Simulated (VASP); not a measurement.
Calculation: PBE GGA, VASP's PBE PAW potentials (set 64) (plane waves; VASP 6.6.1).

The input files of a VASP run:

**KPOINTS**
```
Automatic mesh
0
gamma
 6 6 4
```

POSCAR:
```
HfS2
1
    1.8607249214    -3.2228698799     0.0000000000
    1.8607249214     3.2228698799     0.0000000000
    0.0000000000     0.0000000000     6.6881851373
Hf S
1 2
Direct
  0.0000000000   0.0000000000   0.0000000000
  0.3333330000   0.6666670000   0.2199338795
  0.6666670000   0.3333330000   0.7800661205
```

### INCAR
```
NELM = 100   # most electronic steps
ISMEAR = 0   # Gaussian
SYSTEM = HfS2
LREAL = F
ISIF = 2   # forces and stress, cell fixed
SIGMA = 0.05   # width (eV)
ALGO = Normal   # blocked Davidson
LASPH = T   # aspherical one-centre terms
PREC = Accurate
LCHARG = F
LMAXMIX = 6   # l cut-off of mixed one-centre charges
NSW = 30   # most ionic steps
ENCUT = 480
GGA = PE   # PBE
LWAVE = F
IBRION = 2
EDIFFG = -0.01
EDIFF = 1E-7   # SCF stop (eV)
```

POTCAR, in this order: Hf_pv S (PBE.64 set). Program: vasp_std.

The resulting files:

File OSZICAR:
```
       N       E                     dE             d eps       ncg     rms          rms(c)
DAV:   1     0.938654209049E+02    0.93865E+02   -0.10201E+04   736   0.118E+03
DAV:   2    -0.188538750547E+02   -0.11272E+03   -0.10998E+03   945   0.249E+02
DAV:   3    -0.248355734101E+02   -0.59817E+01   -0.59725E+01   972   0.531E+01
DAV:   4    -0.249198026253E+02   -0.84229E-01   -0.84189E-01  1001   0.723E+00
DAV:   5    -0.249220367834E+02   -0.22342E-02   -0.22340E-02   993   0.107E+00    0.431E+01
DAV:   6    -0.229556585151E+02    0.19664E+01   -0.69047E+00   874   0.126E+01    0.342E+01
DAV:   7    -0.228883685508E+02    0.67290E-01   -0.14993E+00   984   0.773E+00    0.515E+00
DAV:   8    -0.228550760608E+02    0.33292E-01   -0.20061E-01   846   0.272E+00    0.148E+00
DAV:   9    -0.228517611562E+02    0.33149E-02   -0.22667E-02  1000   0.101E+00    0.702E-01
DAV:  10    -0.228518768167E+02   -0.11566E-03   -0.31290E-03   951   0.323E-01    0.237E-01
DAV:  11    -0.228519397690E+02   -0.62952E-04   -0.22250E-04   996   0.100E-01    0.225E-01
DAV:  12    -0.228519427083E+02   -0.29392E-05   -0.51151E-05  1041   0.409E-02    0.270E-02
DAV:  13    -0.228519468636E+02   -0.41554E-05   -0.10413E-05   975   0.196E-02    0.181E-02
DAV:  14    -0.228519470027E+02   -0.13905E-06   -0.10546E-06  1083   0.749E-03    0.439E-03
DAV:  15    -0.228519471425E+02   -0.13983E-06   -0.35352E-07   907   0.421E-03    0.394E-03
DAV:  16    -0.228519471734E+02   -0.30887E-07   -0.60463E-08   696   0.156E-03
   1 F= -.22851947E+02 E0= -.22851947E+02  d E =-.228519E+02
       N       E                     dE             d eps       ncg     rms          rms(c)
DAV:   1    -0.228759074438E+02   -0.23960E-01   -0.23623E+00   720   0.768E+00    0.174E+00
DAV:   2    -0.228852081901E+02   -0.93007E-02   -0.11428E-01   846   0.206E+00    0.102E+00
DAV:   3    -0.228848427627E+02    0.36543E-03   -0.22139E-03  1001   0.321E-01    0.533E-01
DAV:   4    -0.228847255542E+02    0.11721E-03   -0.94827E-04   895   0.164E-01    0.175E-01
DAV:   5    -0.228847441270E+02   -0.18573E-04   -0.10531E-04   923   0.603E-02    0.484E-02
DAV:   6    -0.228847364310E+02    0.76961E-05   -0.16261E-05   909   0.226E-02    0.243E-02
DAV:   7    -0.228847354924E+02    0.93855E-06   -0.11049E-05   916   0.173E-02    0.645E-03
DAV:   8    -0.228847355545E+02   -0.62139E-07   -0.13635E-06   874   0.720E-03    0.283E-03
DAV:   9    -0.228847355050E+02    0.49585E-07   -0.32532E-08   584   0.125E-03
   2 F= -.22884736E+02 E0= -.22884736E+02  d E =-.327883E-01
       N       E                     dE             d eps       ncg     rms          rms(c)
DAV:   1    -0.228873879700E+02   -0.26524E-02   -0.20521E+00   720   0.718E+00    0.166E+00
DAV:   2    -0.228954460249E+02   -0.80581E-02   -0.98780E-02   818   0.192E+00    0.963E-01
DAV:   3    -0.228951240450E+02    0.32198E-03   -0.20056E-03  1008   0.308E-01    0.487E-01
DAV:   4    -0.228950271813E+02    0.96864E-04   -0.79765E-04   888   0.151E-01    0.158E-01
DAV:   5    -0.228950428165E+02   -0.15635E-04   -0.86646E-05   895   0.551E-02    0.428E-02
DAV:   6    -0.228950368329E+02    0.59835E-05   -0.12305E-05   881   0.198E-02    0.222E-02
DAV:   7    -0.228950361191E+02    0.71382E-06   -0.95312E-06   902   0.161E-02    0.624E-03
DAV:   8    -0.228950361514E+02   -0.32282E-07   -0.11500E-06   881   0.660E-03    0.334E-03
DAV:   9    -0.228950361056E+02    0.45837E-07   -0.20190E-08   556   0.103E-03
   3 F= -.22895036E+02 E0= -.22895036E+02  d E =-.430889E-01
```

**OUTCAR**
```
------------------------ aborting loop because EDIFF is reached ----------------------------------------
  FORCE on cell =-STRESS in cart. coord.  units (eV):
  Direction    XX          YY          ZZ          XY          YZ          ZX
  --------------------------------------------------------------------------------------
  Total       -1.3620371     -1.3620369     -0.0212297     -0.0000000      0.0000000      0.0000000
  in kB      -27.2042204    -27.2042167     -0.4240245     -0.0000000      0.0000000      0.0000000
  external PRESSURE =     -18.2774872 kB  Pullay stress =       0.0000000 kB
  volume of cell :       80.22
      direct lattice vectors                 reciprocal lattice vectors
     1.860724921 -3.222869880  0.000000000     0.268712476 -0.155141231  0.000000000
     1.860724921  3.222869880  0.000000000     0.268712476  0.155141231  0.000000000
     0.000000000  0.000000000  6.688185137     0.000000000  0.000000000  0.149517392
  FREE ENERGIE OF THE ION-ELECTRON SYSTEM (eV)
  ---------------------------------------------------
  free  energy   TOTEN  =       -22.8950361056 eV

  energy  without entropy=      -22.8950361056  energy(sigma->0) =      -22.89503611

 reached required accuracy - stopping structural energy minimisation
```
(Selected blocks of OUTCAR.)

File CONTCAR:
```
HfS2
   1.00000000000000
     1.8607249213999999   -3.2228698799000002    0.0000000000000000
     1.8607249213999999    3.2228698799000002    0.0000000000000000
     0.0000000000000000    0.0000000000000000    6.6881851372999996
  Hf              S
     1     2
Direct
     0.0000000000000000    0.0000000000000000    0.0000000000000000
     0.3333330000000032    0.6666669999999968    0.2105469585865916
     0.6666669999999968    0.3333330000000032    0.7894530414134084
```

Without a dispersion term in the relaxation, distances and binding between the weakly bound layers, chains or molecules are unreliable, and so is what depends on them.

The compound is HfS2 in the 1T layered structure. This cell was strained or had an atom moved on purpose. Symmetry was kept, so distortions that lower it aren't found.
